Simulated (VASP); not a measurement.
# YP (F-43m) in VASP: G0W0 quasiparticle levels with PBE

Aim: the G0W0 quasiparticle levels of YP with PBE.

Program: VASP 6.6.1. These are calculated values, not measurements. Logs are shortened: lines on timing, memory, paths and dates and some standing lists are left out, and cuts for length are marked.

**1. The cell of the first run**

Symmetry: F-43m, No. 216, cubic system. The conventional cell has a = 6.290 Å, b = 6.290 Å, c = 6.290 Å, α = 90.00°, β = 90.00°, γ = 90.00°. Within 3.6 Å of Y (site symmetry -43m) lie 4 P at 2.72 Å. P (site symmetry -43m) has 4 Y at 2.72 Å within 3.6 Å.

**2. G0W0 quasiparticle levels, PBE**

File POSCAR:

```
YP
1.0
    0.0000000000      3.1448956240      3.1448956240
    3.1448956240      0.0000000000      3.1448956240
    3.1448956240      3.1448956240      0.0000000000
Y P
1 1
Direct
    0.0000000000      0.0000000000      0.0000000000
    0.2500000000      0.2500000000      0.2500000000
```

File INCAR.step1:

```
SYSTEM = YP
  PREC = Accurate
  ENCUT = 500
  EDIFF = 1E-8
  ISMEAR = 0
  SIGMA = 0.01
  LREAL = .FALSE.
  LASPH = .TRUE.
  NELM = 100
  ALGO = Normal
  LWAVE = .TRUE.
  LCHARG = .FALSE.
  GGA = PE
```

File INCAR.step2:

```
SYSTEM = YP
  PREC = Accurate
  ENCUT = 500
  EDIFF = 1E-8
  ISMEAR = 0
  SIGMA = 0.01
  LREAL = .FALSE.
  LASPH = .TRUE.
  NELM = 1
  ALGO = Exact
  LWAVE = .TRUE.
  LCHARG = .FALSE.
  GGA = PE
  NBANDS = 241
  LOPTICS = .TRUE.
  ISTART = 1
```

File INCAR.step3:

```
SYSTEM = YP
  PREC = Accurate
  ENCUT = 500
  EDIFF = 1E-8
  ISMEAR = 0
  SIGMA = 0.01
  LREAL = .FALSE.
  LASPH = .TRUE.
  ALGO = EVGW0
  LWAVE = .FALSE.
  LCHARG = .FALSE.
  GGA = PE
  NELMGW = 1
  NBANDS = 241
  ENCUTGW = 140.0
  NOMEGA = 96
  PRECFOCK = Fast
  ISTART = 1
  NBANDSGW = 16
  OMEGAMAX = 20
```

File KPOINTS:

```
Automatic mesh
0
G
  4 4 4
  0 0 0
```

Potentials or basis: VASP PAW PBE potentials, release 64 (Y_sv_GW, P_GW).

Started as:

```
$ cat potpaw_PBE.64/Y_sv_GW/POTCAR potpaw_PBE.64/P_GW/POTCAR > POTCAR
$ cp INCAR.step1 INCAR
$ mpirun -np 1 vasp_std > vasp.out
$ cp INCAR.step2 INCAR
$ mpirun -np 1 vasp_std > vasp.out
$ cp INCAR.step3 INCAR
$ mpirun -np 1 vasp_std > vasp.out
```

OUTCAR:

```text
SYSTEM = YP
   PREC = Accurate
   ENCUT = 500
   EDIFF = 1E-8
   ISMEAR = 0
   LREAL = .FALSE.
   LASPH = .TRUE.
   GGA = PE
   NELMGW = 1
   ENCUTGW = 140.0
   PRECFOCK = Fast
   ISTART = 1

 ion  position               nearest neighbor table
   1  0.000  0.000  0.000-
   2  0.250  0.250  0.250-

  LATTYP: Found a face centered cubic cell.
 ALAT       =     6.2897912480

  Lattice vectors:

 A1 = (   0.0000000000,   3.1448956240,   3.1448956240)
 A2 = (   3.1448956240,   0.0000000000,   3.1448956240)
 A3 = (   3.1448956240,   3.1448956240,   0.0000000000)

Analysis of symmetry for initial positions (statically):
=====================================================================
 Subroutine PRICEL returns:
 Original cell was already a primitive cell.

 Routine SETGRP: Setting up the symmetry group for a
 face centered cubic supercell.

 Subroutine GETGRP returns: Found 24 space group operations
 (whereof 24 operations were pure point group operations)
 out of a pool of 48 trial point group operations.

The static configuration has the point symmetry T_d .

Analysis of symmetry for dynamics (positions and initial velocities):
=====================================================================
 Subroutine PRICEL returns:
 Original cell was already a primitive cell.

 Routine SETGRP: Setting up the symmetry group for a
 face centered cubic supercell.

 Subroutine GETGRP returns: Found 24 space group operations
 (whereof 24 operations were pure point group operations)
 out of a pool of 48 trial point group operations.

The dynamic configuration has the point symmetry T_d .

 Subroutine INISYM returns: Found 24 space group operations
 (whereof 24 operations are pure point group operations),
 and found     1 'primitive' translations

----------------------------------------------------------------------------------------

                                     Primitive cell

  volume of cell :      62.2084

  direct lattice vectors                    reciprocal lattice vectors
[... 46 lines left out ...]
  0.500000  0.000000  0.000000      4.000000
  0.250000  0.250000  0.000000      6.000000
  0.500000  0.250000  0.000000     24.000000
 -0.250000  0.250000  0.000000     12.000000
  0.500000  0.500000  0.000000      3.000000
 -0.250000  0.500000  0.250000      6.000000
   k-points           NKPTS =      8   k-points in BZ     NKDIM =     64   number of bands    NBANDS=    241
   number of dos      NEDOS =    301   number of ions     NIONS =      2
   total plane-waves  NPLWV =  32768
   dimension x,y,z NGX =    32 NGY =   32 NGZ =   32
   dimension x,y,z NGXF=    64 NGYF=   64 NGZF=   64
   ions per type =               1   1
   NGX,Y,Z   is equivalent  to a cutoff of  11.96, 11.96, 11.96 a.u.
   NGXF,Y,Z  is equivalent  to a cutoff of  23.92, 23.92, 23.92 a.u.
 SYSTEM =  YP
   PREC   = accura    normal or accurate (medium, high low for compatibility)
   ISTART =      1    job   : 0-new  1-cont  2-samecut
   ICHARG =      0    charge: 1-file 2-atom 10-const
   ISPIN  =      1    spin polarized calculation?
   LNONCOLLINEAR =      F non collinear calculations
   LSORBIT =      F    spin-orbit coupling
   LASPH  =      T    aspherical Exc in radial PAW
   ENCUT  =  500.0 eV  36.75 Ry    6.06 a.u.   8.11  8.11  8.11*2*pi/ulx,y,z
   NELM   =     60;   NELMIN=  2; NELMDL=  0     # of ELM steps
   EDIFF  = 0.1E-07   stopping-criterion for ELM
   LREAL  =      F    real-space projection
   EDIFFG = 0.1E-06   stopping-criterion for IOM
   NSW    =      0    number of steps for IOM
   IBRION =     -1    ionic relax: 0-MD 1-quasi-New 2-CG
   NFREE  =      0    steps in history (QN), initial steepest desc. (CG)
   ISIF   =      0    stress and relaxation
   ISYM   =      3    0-nonsym 1-usesym 2-fastsym
   POTIM  = 0.5000    time-step for ionic-motion
   TEBEG  =    0.0;   TEEND  =   0.0 temperature during run
   PSTRESS=    0.0 pullay stress
   NELECT =      16.0000    total number of electrons
   NUPDOWN=      -1.0000    fix difference up-down
   EMIN   =  10.00;   EMAX   =-10.00  energy-range for DOS
   EFERMI =   0.00;   METHOD = LEGACY
   ISMEAR =     0;   SIGMA  =   0.01  broadening in eV -4-tet -1-fermi 0-gaus
   EFERMI_NEDOS =   21; number of points for ismear=-14 and -15
   IALGO  =     38    algorithm
   IMIX   =      4    mixing-type and parameters
     AMIX     =   0.40;   BMIX     =  1.00
     AMIX_MAG =   1.60;   BMIX_MAG =  1.00
  volume/ion in A,a.u.               =      31.10       209.90
  Fermi-wavevector in a.u.,A,eV,Ry     =   1.041115  1.967422 14.747625  1.083920
  Thomas-Fermi vector in A             =   2.175721
   LORBIT       =      0    0 simple, 1 ext, 2 COOP (PROOUT), +10 PAW based schemes
   GGA     = PE    functional components
   LHFCALC =     T    Hartree Fock is set to
   PRECFOCK=fast      Normal, Fast or Accurate (Low or Medium for compatibility)
   ENCUT4O =  -1.0   cutoff for four orbital integrals eV
   NKREDX  =     1    reduce k-point grid by
   NKREDY  =     1    reduce k-point grid by
   NKREDZ  =     1    reduce k-point grid by
   AEXX    =    1.0000 exact exchange contribution
   HFSCREEN=    0.0000 screening length (either q_TF or 0.3 A-1)
   HFSCREENC=   0.0000 screening length for correlation (either q_TF or 0.3 A-1)
   ENCUTFOCK=  -1.0 apply spherical cutoff to Coloumb kernel
   IVDW    =     0    specifies the selected vdW correction
   LEPSILON=     F    determine dielectric tensor
   LRPA    =     F    only Hartree local field effects (RPA)
   LRPAFORCE           =     F    calculate RPA forces
   ENCUTGW             = 140.0    cutoff for response function in eV
   ENCUTGWSOFT         = 112.0    soft cutoff for Coulomb kernel in GW response function in eV
   ENCUTLF             =  -1.0    cutoff for local field effects
   NELMGW              =     1    number of iterations in solving QP/BSE equation
   NELMHF              =     1    number of iterations in the inner HF iteration
   NKREDLFX            =     1    NKREDLFY  =   1   NKREDLFZ  =   1
 non-spin polarized calculation
 Gauss-broadening in eV      SIGMA  =   0.01
  energy-cutoff  :      500.00
  volume of cell :       62.21
 maximum number of plane-waves:      1604
  NGX = 18; NGY = 18; NGZ = 18
   NGX = 17   NGY = 17   NGZ = 17
 maximum number of plane-waves:       259
 NGX is ok and might be reduce to    18

 QP shifts <psi_nk| G(iteration)W_0 |psi_nk>: iteration 1
 for sc-GW calculations column KS-energies equals QP-energies in previous step
 and V_xc(KS)=  KS-energies - (<T + V_ion + V_H > + <T+V_H+V_ion>^1  + <V_x>^1)

 k-point   1 :       0.0000    0.0000    0.0000
  band No.  KS-energies  QP-energies   sigma(KS)   V_xc(KS)     V^pw_x(r,r')   Z            occupation Imag(sigma)

      1     -38.6327     -39.1517     -20.3195     -19.3523     -31.8879       0.5365       2.0000       0.7008
      2     -18.6220     -19.6457     -19.5462     -17.9675     -25.1917       0.6485       2.0000       0.2687
      3     -18.6220     -19.6457     -19.5462     -17.9675     -25.1917       0.6485       2.0000       0.2687
      4     -18.6220     -19.6457     -19.5462     -17.9675     -25.1917       0.6485       2.0000       0.2687
      5      -5.6012      -6.2345     -12.5714     -11.5535     -18.1010       0.6222       2.0000       0.8931
      6       2.1289       1.5512     -12.3995     -11.5778     -13.9050       0.7030       2.0000       0.0711
[... 135 lines left out ...]
      2     -18.6984     -19.7125     -19.4479     -17.8565     -25.1968       0.6373       2.0000       0.4141
      3     -18.6699     -19.6901     -19.5026     -17.8948     -25.1920       0.6345       2.0000       0.2956
      4     -18.6534     -19.6783     -19.5265     -17.9215     -25.2063       0.6385       2.0000       0.2862
      5      -4.7685      -5.4830     -13.4449     -12.3964     -18.5012       0.6815       2.0000       0.8538
      6       1.6931       0.9989     -11.3505     -10.3660     -13.0557       0.7050       2.0000       0.0835
[... 8 lines left out ...]
     15      11.9708      12.2584      -9.8774     -10.2642      -4.6589       0.7436       0.0000      -0.4221
     16      12.1177      12.4036     -10.1325     -10.5133      -4.6635       0.7507       0.0000      -0.4453
```

Run time: 7 min. Hardware: 1 thread of AMD EPYC 9R45 (Zen 5), shared host; peak memory 0.78 GiB.

Results:

```yaml
Quasiparticle_gap: 2.41 eV
Least_direct_quasiparticle_gap: 2.41 eV
Band_gap_of_the_starting_levels_on_the_mesh: 1.64 eV
Least_direct_gap_of_the_starting_levels_on_the_mesh: 1.64 eV
```

Caveat: the k points lie up to 0.43 Å⁻¹ apart; bands, screening cutoff and mesh are small and nothing is extrapolated, so the quasiparticle values aren't converged; the structure was generated, so it needn't be the stable form of YP.
